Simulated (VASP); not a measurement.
# BaLaCo2O6 (P4/mmm) in VASP: single point with PBEsol

Aim: the single point of BaLaCo2O6 with PBEsol.

Program: VASP 6.6.1. These are calculated values, not measurements. Logs are shortened: lines on timing, memory, paths and dates and some standing lists are left out, and cuts for length are marked.

## 1. The cell of the first run

Symmetry: P4/mmm, No. 123, tetragonal system. The conventional cell has a = 5.517 Å, b = 5.517 Å, c = 3.901 Å, α = 90.00°, β = 90.00°, γ = 90.00°. Within 3.6 Å of Ba (site symmetry 4/mmm) lie 12 O at 2.76 Å and 8 Co at 3.38 Å. Within 3.6 Å of La (site symmetry 4/mmm) lie 12 O at 2.76 Å and 8 Co at 3.38 Å. Within 2.6 Å of Co (site symmetry mmm) lie 6 O at 1.95 Å. O (site symmetry mmm) has 2 Co at 1.95 Å within 2.6 Å. Within 2.6 Å of O (site symmetry m2m) lie 2 Co at 1.95 Å.

## 2. Single point, PBEsol

File INCAR:

```
SYSTEM = BaLaCo2O6
ALGO = Normal ; EDIFF = 1E-6
ENCUT = 700 ; GGA = PS
GGA_COMPAT = .False. ; ISIF = 2
ISMEAR = 0 ; LASPH = .True.
LCHARG = .False. ; LMAXMIX = 6
LREAL = Auto ; LWAVE = .False.
NBANDS = 107 ; NELM = 200
PREC = Accurate ; SIGMA = 0.1
```

File KPOINTS:

```
k-points
0
Gamma
  4 4 4
  0 0 0
```

File POSCAR:

```
BaLaCo2O6
1.0
   -3.9007965000      3.9007965000      3.9007965000
    3.9007965000     -3.9007965000      3.9007965000
    3.9007965000      3.9007965000     -3.9007965000
Ba La Co O
2 2 4 12
Direct
    0.0000000000      0.0000000000      0.0000000000
    0.5000000000      0.5000000000      0.0000000000
    0.5000000000      0.0000000000      0.5000000000
    0.0000000000      0.5000000000      0.5000000000
    0.5000000000      0.5000000000      0.5000000000
    0.0000000000      0.0000000000      0.5000000000
    0.0000000000      0.5000000000      0.0000000000
    0.5000000000      0.0000000000      0.0000000000
    0.2500000000      0.2500000000      0.5000000000
    0.7500000000      0.7500000000      0.5000000000
    0.7500000000      0.2500000000      0.0000000000
    0.2500000000      0.7500000000      0.0000000000
    0.5000000000      0.2500000000      0.2500000000
    0.0000000000      0.7500000000      0.2500000000
    0.0000000000      0.2500000000      0.7500000000
    0.5000000000      0.7500000000      0.7500000000
    0.2500000000      0.5000000000      0.2500000000
    0.7500000000      0.0000000000      0.2500000000
    0.7500000000      0.5000000000      0.7500000000
    0.2500000000      0.0000000000      0.7500000000
```

Potentials or basis: VASP PAW PBE potentials, release 64 (Ba_sv, La, Co_sv, O).

Launch:

```bash
> cat potpaw_PBE.64/Ba_sv/POTCAR potpaw_PBE.64/La/POTCAR potpaw_PBE.64/Co_sv/POTCAR potpaw_PBE.64/O/POTCAR > POTCAR
> mpirun -np 1 vasp_std > vasp.out
```

OUTCAR:

```text
SYSTEM = BaLaCo2O6
   EDIFF = 1E-6
   ENCUT = 700
   GGA = PS
   ISIF = 2
   ISMEAR = 0
   LASPH = .True.
   LREAL = Auto
   NELM = 200
   PREC = Accurate

 ion  position               nearest neighbor table
   1  0.000  0.000  0.000-   9 2.76  11 2.76  12 2.76  13 2.76  14 2.76  15 2.76  17 2.76  18 2.76
                            20 2.76  10 2.76  19 2.76  16 2.76   5 3.38   6 3.38   6 3.38   7 3.38
   2  0.500  0.500  0.000-  10 2.76  11 2.76  12 2.76  13 2.76  14 2.76  16 2.76  17 2.76  18 2.76
                            19 2.76   9 2.76  20 2.76  15 2.76   5 3.38   5 3.38   6 3.38   8 3.38
   3  0.500  0.000  0.500-   9 2.76  10 2.76  11 2.76  13 2.76  15 2.76  16 2.76  18 2.76  19 2.76
                            20 2.76  12 2.76  17 2.76  14 2.76   1 3.90   2 3.90   2 3.90   1 3.90
   4  0.000  0.500  0.500-   9 2.76  10 2.76  12 2.76  14 2.76  15 2.76  16 2.76  17 2.76  19 2.76
                            20 2.76  11 2.76  18 2.76  13 2.76   1 3.90   1 3.90   2 3.90   2 3.90
   5  0.500  0.500  0.500-   9 1.95  10 1.95  13 1.95  16 1.95  17 1.95  19 1.95   1 3.38   2 3.38
                             2 3.38   1 3.38
   6  0.000  0.000  0.500-   9 1.95  10 1.95  14 1.95  15 1.95  18 1.95  20 1.95   1 3.38   2 3.38
                             1 3.38   2 3.38
   7  0.000  0.500  0.000-  11 1.95  12 1.95  14 1.95  15 1.95  17 1.95  19 1.95   1 3.38   2 3.38
                             1 3.38   2 3.38
   8  0.500  0.000  0.000-  11 1.95  12 1.95  13 1.95  16 1.95  18 1.95  20 1.95   1 3.38   2 3.38
                             2 3.38   1 3.38
   9  0.250  0.250  0.500-   5 1.95   6 1.95   4 2.76   2 2.76   3 2.76   1 2.76
  10  0.750  0.750  0.500-   5 1.95   6 1.95   4 2.76   1 2.76   3 2.76   2 2.76
  11  0.750  0.250  0.000-   7 1.95   8 1.95   4 2.76   1 2.76   2 2.76   3 2.76
  12  0.250  0.750  0.000-   7 1.95   8 1.95   3 2.76   1 2.76   2 2.76   4 2.76
  13  0.500  0.250  0.250-   5 1.95   8 1.95   4 2.76   2 2.76   3 2.76   1 2.76
  14  0.000  0.750  0.250-   6 1.95   7 1.95   4 2.76   1 2.76   3 2.76   2 2.76
  15  0.000  0.250  0.750-   6 1.95   7 1.95   4 2.76   1 2.76   2 2.76   3 2.76
  16  0.500  0.750  0.750-   5 1.95   8 1.95   3 2.76   1 2.76   2 2.76   4 2.76
  17  0.250  0.500  0.250-   5 1.95   7 1.95   4 2.76   2 2.76   3 2.76   1 2.76
  18  0.750  0.000  0.250-   6 1.95   8 1.95   4 2.76   1 2.76   3 2.76   2 2.76
  19  0.750  0.500  0.750-   5 1.95   7 1.95   4 2.76   1 2.76   2 2.76   3 2.76
  20  0.250  0.000  0.750-   6 1.95   8 1.95   3 2.76   1 2.76   2 2.76   4 2.76

  LATTYP: Found a body centered cubic cell.
 ALAT       =     7.8015930000

  Lattice vectors:

 A1 = (  -3.9007965000,   3.9007965000,   3.9007965000)
 A2 = (   3.9007965000,  -3.9007965000,   3.9007965000)
 A3 = (   3.9007965000,   3.9007965000,  -3.9007965000)

Analysis of symmetry for initial positions (statically):
=====================================================================
 Subroutine PRICEL returns following result:

  LATTYP: Found a simple tetragonal cell.
 ALAT       =     5.5165593144
 C/A-ratio  =     0.7071067812

  Lattice vectors:

 A1 = (   3.9007965000,  -3.9007965000,   0.0000000000)
 A2 = (   3.9007965000,   3.9007965000,   0.0000000000)
 A3 = (   0.0000000000,   0.0000000000,   3.9007965000)

   2 primitive cells build up your supercell.

 Routine SETGRP: Setting up the symmetry group for a
 body centered cubic supercell.

 Subroutine GETGRP returns: Found 16 space group operations
 (whereof 16 operations were pure point group operations)
 out of a pool of 48 trial point group operations.

The static configuration has the point symmetry D_4h.

Analysis of symmetry for dynamics (positions and initial velocities):
=====================================================================
 Subroutine PRICEL returns following result:

  LATTYP: Found a simple tetragonal cell.
 ALAT       =     5.5165593144
 C/A-ratio  =     0.7071067812

  Lattice vectors:

 A1 = (   3.9007965000,  -3.9007965000,   0.0000000000)
 A2 = (   3.9007965000,   3.9007965000,   0.0000000000)
 A3 = (   0.0000000000,   0.0000000000,   3.9007965000)

   2 primitive cells build up your supercell.

 Routine SETGRP: Setting up the symmetry group for a
 body centered cubic supercell.

 Subroutine GETGRP returns: Found 16 space group operations
 (whereof 16 operations were pure point group operations)
 out of a pool of 48 trial point group operations.

The dynamic configuration has the point symmetry D_4h.

 Subroutine INISYM returns: Found 16 space group operations
 (whereof 16 operations are pure point group operations),
[... 53 lines left out ...]
     0.032044738  0.000000000  0.032044738     0.000000000  0.250000000  0.000000000
     0.032044738  0.032044738  0.000000000     0.000000000  0.000000000  0.250000000

  Length of vectors
     0.045318102  0.045318102  0.045318102

  Shift w.r.t. Gamma in fractional coordinates (k-lattice)
     0.000000000  0.000000000  0.000000000

 Subroutine IBZKPT returns following result:
 ===========================================

 Found     13 irreducible k-points:

 Following reciprocal coordinates:
            Coordinates               Weight
  0.000000  0.000000  0.000000      1.000000
  0.250000  0.000000  0.000000      8.000000
  0.000000  0.000000  0.250000      4.000000
  0.500000  0.000000  0.000000      4.000000
  0.000000  0.000000  0.500000      2.000000
  0.250000  0.250000  0.000000      8.000000
  0.000000  0.250000  0.250000     16.000000
  0.250000  0.250000  0.250000      2.000000
 -0.250000  0.250000  0.250000      4.000000
  0.250000  0.250000 -0.250000      2.000000
  0.500000  0.500000  0.250000      4.000000
  0.250000  0.500000  0.500000      8.000000
  0.500000  0.500000  0.500000      1.000000
   k-points           NKPTS =     13   k-points in BZ     NKDIM =     13   number of bands    NBANDS=    107
   number of dos      NEDOS =    301   number of ions     NIONS =     20
   total plane-waves  NPLWV = 216000
   dimension x,y,z NGX =    60 NGY =   60 NGZ =   60
   dimension x,y,z NGXF=   120 NGYF=  120 NGZF=  120
   ions per type =               2   2   4  12
   NGX,Y,Z   is equivalent  to a cutoff of  14.76, 14.76, 14.76 a.u.
   NGXF,Y,Z  is equivalent  to a cutoff of  29.53, 29.53, 29.53 a.u.
 SYSTEM =  BaLaCo2O6
   PREC   = accura    normal or accurate (medium, high low for compatibility)
   ISTART =      0    job   : 0-new  1-cont  2-samecut
   ICHARG =      2    charge: 1-file 2-atom 10-const
   ISPIN  =      1    spin polarized calculation?
   LNONCOLLINEAR =      F non collinear calculations
   LSORBIT =      F    spin-orbit coupling
   LASPH  =      T    aspherical Exc in radial PAW
   ENCUT  =  700.0 eV  51.45 Ry    7.17 a.u.  14.58 14.58 14.58*2*pi/ulx,y,z
   NELM   =    200;   NELMIN=  2; NELMDL= -5     # of ELM steps
   EDIFF  = 0.1E-05   stopping-criterion for ELM
   LREAL  =      T    real-space projection
   EDIFFG = 0.1E-04   stopping-criterion for IOM
   NSW    =      0    number of steps for IOM
   IBRION =     -1    ionic relax: 0-MD 1-quasi-New 2-CG
   NFREE  =      0    steps in history (QN), initial steepest desc. (CG)
   ISIF   =      2    stress and relaxation
   ISYM   =      2    0-nonsym 1-usesym 2-fastsym
   POTIM  = 0.5000    time-step for ionic-motion
   TEBEG  =    0.0;   TEEND  =   0.0 temperature during run
   PSTRESS=    0.0 pullay stress
   NELECT =     182.0000    total number of electrons
   NUPDOWN=      -1.0000    fix difference up-down
   EMIN   =  10.00;   EMAX   =-10.00  energy-range for DOS
   EFERMI =   0.00;   METHOD = LEGACY
   ISMEAR =     0;   SIGMA  =   0.10  broadening in eV -4-tet -1-fermi 0-gaus
   EFERMI_NEDOS =   21; number of points for ismear=-14 and -15
   IALGO  =     38    algorithm
   IMIX   =      4    mixing-type and parameters
     AMIX     =   0.40;   BMIX     =  1.00
     AMIX_MAG =   1.60;   BMIX_MAG =  1.00
  volume/ion in A,a.u.               =      11.87        80.11
  Fermi-wavevector in a.u.,A,eV,Ry     =   1.498277  2.831332 30.542805  2.244833
  Thomas-Fermi vector in A             =   2.610056
   LORBIT       =      0    0 simple, 1 ext, 2 COOP (PROOUT), +10 PAW based schemes
   GGA     = PS    functional components
   LHFCALC =     F    Hartree Fock is set to
   AEXX    =    0.0000 exact exchange contribution
   IVDW    =     0    specifies the selected vdW correction
   LEPSILON=     F    determine dielectric tensor
   LRPA    =     F    only Hartree local field effects (RPA)
 non-spin polarized calculation
 Gauss-broadening in eV      SIGMA  =   0.10
  energy-cutoff  :      700.00
  volume of cell :      237.42
 maximum number of plane-waves:     10029
 NGX is ok and might be reduce to    60
   NGX = 29   NGY = 29   NGZ = 29

 number of electron     181.9999911 magnetization

 Free energy of the ion-electron system (eV)
  ---------------------------------------------------
  ext. energy  EPLUGINS =         0.00000000
  ---------------------------------------------------
  free energy    TOTEN  =      -147.39315490 eV

  energy without entropy =     -147.22103797  energy(sigma->0) =     -147.30709644

 E-fermi :   6.0731     XC(G=0): -11.9790

 val. band max:        6.0726415096   @ k =  -0.2500   0.2500   0.2500
 cond. band min:       6.0739776079   @ k =   0.2500   0.2500  -0.2500
 fundamental gap:      0.0013360983
 Fermi energy:         6.0730881007

 k-point     1 :       0.0000    0.0000    0.0000
  band No.  band energies     occupation
      1     -89.0962      2.00000
      2     -89.0961      2.00000
      3     -89.0961      2.00000
      4     -89.0961      2.00000
      5     -52.5162      2.00000
      6     -52.5158      2.00000
[... 1367 lines left out ...]
    102       9.7226      0.00000
    103       9.7230      0.00000
 [bands above 103 left out]

------------------------ aborting loop because EDIFF is reached ----------------------------------------

  FORCE on cell =-STRESS in cart. coord.  units (eV):
  Direction    XX          YY          ZZ          XY          YZ          ZX
  --------------------------------------------------------------------------------------
  -------------------------------------------------------------------------------------
  Total      -17.1463918    -17.1463918    -17.7210512      0.0000000     -0.0000000      0.0000000
  in kB     -115.7080169   -115.7080169   -119.5859586      0.0000000     -0.0000000      0.0000000
  external PRESSURE =    -117.0006641 kB  Pullay stress =       0.0000000 kB

 VOLUME and BASIS-vectors are now :
 -----------------------------------------------------------------------------
  energy-cutoff  :      700.00
  volume of cell :      237.42
      direct lattice vectors                 reciprocal lattice vectors
    -3.900796500  3.900796500  3.900796500     0.000000000  0.128178950  0.128178950
     3.900796500 -3.900796500  3.900796500     0.128178950  0.000000000  0.128178950
     3.900796500  3.900796500 -3.900796500     0.128178950  0.128178950  0.000000000

 POSITION                                       TOTAL-FORCE (eV/Angst)
 -----------------------------------------------------------------------------------
      0.00000      0.00000      0.00000         0.000000     -0.000000      0.000000
      0.00000      0.00000      3.90080        -0.000000     -0.000000      0.000000
      0.00000      3.90080      0.00000         0.000000     -0.000000      0.000000
      3.90080      0.00000      0.00000         0.000000     -0.000000      0.000000
      1.95040      1.95040      1.95040         0.000000     -0.000000     -0.000000
      1.95040      1.95040     -1.95040        -0.000000     -0.000000     -0.000000
[... 12 lines left out ...]
      1.95040      3.90080      1.95040        -1.116658     -0.000000      0.000000
      1.95040      3.90080     -1.95040        -1.116658     -0.000000      0.000000
 -----------------------------------------------------------------------------------
    total drift:                               -0.000000     -0.000000      0.000000

  FREE ENERGIE OF THE ION-ELECTRON SYSTEM (eV)
  ---------------------------------------------------
  free  energy   TOTEN  =      -147.3931549032 eV

  energy  without entropy=     -147.2210379697  energy(sigma->0) =     -147.30709644
```

It took 57 min on 1 thread of Intel Xeon Platinum 8375C at 2.90GHz (Ice Lake), shared host; peak memory 0.72 GiB.

Results:

* Free energy: -147.3932 eV
* Pressure: -11.7 GPa
* Largest force: 1.117 eV/Å
* Band gap on the k mesh: zero (bands 91 and 92 overlap by 0.32 eV)

Forces on the atoms (eV/Å):
```
Ba   0.000  0.000  0.000
Ba   0.000  0.000  0.000
La   0.000  0.000  0.000
La   0.000  0.000  0.000
Co   0.000  0.000  0.000
Co   0.000  0.000  0.000
Co   0.000  0.000  0.000
Co   0.000  0.000  0.000
O    0.000  0.000  0.000
O    0.000  0.000  0.000
O    0.000  0.000  0.000
O    0.000  0.000  0.000
O    0.000  1.117  0.000
O    0.000  1.117  0.000
O    0.000 -1.117  0.000
O    0.000 -1.117  0.000
O    1.117  0.000  0.000
O    1.117  0.000  0.000
O   -1.117  0.000  0.000
O   -1.117  0.000  0.000
```

Stress tensor (GPa, compression positive):
```
-11.57   0.00   0.00
  0.00 -11.57   0.00
  0.00   0.00 -11.96
```

Levels at points of the mesh, in eV from the Fermi level:
```
           k point  band 88  band 89  band 90  band 91  band 92  band 93  band 94  band 95
(0.00, 0.00, 0.00)    -0.13    -0.13    -0.13    -0.13    -0.12    -0.10    -0.09     0.11
(0.50, 0.00, 0.00)    -0.24    -0.09    -0.09    -0.06    -0.06     0.07     0.07     1.46
(0.00, 0.00, 0.50)    -0.20    -0.10    -0.07    -0.07    -0.06     0.02     0.13     1.45
(0.50, 0.50, 0.50)     0.05     0.05     0.05     0.05     0.08     0.34     0.35     0.35
```

Caveat: the cell stands under tension; the PAW data sets were made with another functional, which shifts forces and pressure a little; spin-orbit coupling is left out, which moves the levels of the heavy elements; the run has no spin polarisation; semilocal functionals often make such compounds metallic where correlation or magnetic order opens a gap, which also shifts bond lengths. Spin polarisation is off, so any magnetic state and its effect on volume and gap are missing.
